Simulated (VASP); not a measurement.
Crystal: GaF.

```
Ga F
1.0
     0.00000    2.57696    2.57696
     2.57696    0.00000    2.57696
     2.57696    2.57696    0.00000
Ga F
1 1
Direct
  0.25000 0.25000 0.25000
  0.00000 0.00000 0.00000
```

The cell was built by a generator and needn't be a form met in nature.

```yaml
Program: VASP 6.6.1
Task: relaxation of cell and atoms
Functional: RPBE
Dispersion: D3(BJ)
Potentials_or_basis: VASP PAW PBE potentials, release 64 (Ga_d, F)
Cutoff: 600 eV
k_mesh: 9 × 9 × 9
Occupations: fermi-dirac, width 0.05 eV
Spin: no spin polarisation
```

At the start: pressure 10.0 GPa; volume 17.11 Å³/atom.

Task: How do energy, volume and symmetry change on relaxing?

Result: Over 6 steps the energy falls by 341.9 meV/atom and the volume is 24.27 Å³/atom (+41.8 %); space group F-43m (No. 216, to 0.05 Å).

The path:
```tsv
step	energy change (eV)	largest force (eV/Å)	pressure (GPa)	volume (Å³)
1	0.0000	0.0000	10.00	34.23
2	-0.3797	0.0000	16.83	39.79
3	-0.2584	0.0000	-7.55	60.05
4	-0.6229	0.0000	-5.72	51.21
5	-0.5518	0.0000	8.26	45.26
6	-0.6838	0.0000	-0.08	48.54
```

Final structure:
```
Ga F
1.0
     0.00000    2.89521    2.89521
     2.89521    0.00000    2.89521
     2.89521    2.89521    0.00000
Ga F
1 1
Direct
  0.25000 0.25000 0.25000
  0.00000 0.00000 0.00000
```

Caveat: the volume moved by over 15 % at a fixed basis, so the end points are rough; the PAW data sets were made with another functional, which shifts forces and pressure a little.

Time and hardware: the RPBE+D3(BJ) cell relaxation behind this (2 atoms in its input) took 2.4 min of wall time on one MPI rank of AMD EPYC 7R13 (Zen 3). The command was `mpirun -np 1 vasp_std > vasp.out`. The host was shared with other jobs.
